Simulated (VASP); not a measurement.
```yaml
crystal:
  lattice:
    - [0.00000, 2.81089, 2.75828]
    - [2.80703, 0.00000, 2.75828]
    - [2.80703, 2.81089, 0.00000]
  atoms:
    - { symbol: Ag, position: [0.00000, 0.00000, 0.00000] }
    - { symbol: Cl, position: [0.49218, 0.50782, 0.50782] }
```

The base run (VASP): PBE GGA, plane waves, VASP's PBE PAW potentials (set 64). Numerical set-up: 400 eV cut-off, 7×7×7 Γ-centred mesh, Gaussian smearing of 0.050 eV, potentials Ag Cl.

The base run took about 10 core-seconds. Times come from single runs on busy shared machines, so they are rough: good to a factor of about 2.

Pressures at a finite cut-off, here 400 eV, hold a Pulay part, which wasn't tested here.

```csv
setting,cost over the base run,electronic steps,pressure (GPa)
GGA = 91,within a factor of 2,12,0.12
GGA = RE,within a factor of 2,12,2.63
GGA = RP,within a factor of 2,12,3.45
GGA = PS,within a factor of 2,12,-3.63
base run,reference,12,0.40
"GGA removed, LMIXTAU = .TRUE., METAGGA = R2SCAN",about 6 times,16,-1.22
"GGA removed, LMIXTAU = .TRUE., METAGGA = SCAN",about 6 times,17,-1.89
```

Left out are runs that failed, have no time on record or changed the cell.

The compound is AgCl in the rock salt structure. The cell was not relaxed at this level, it is distorted from the ideal structure.
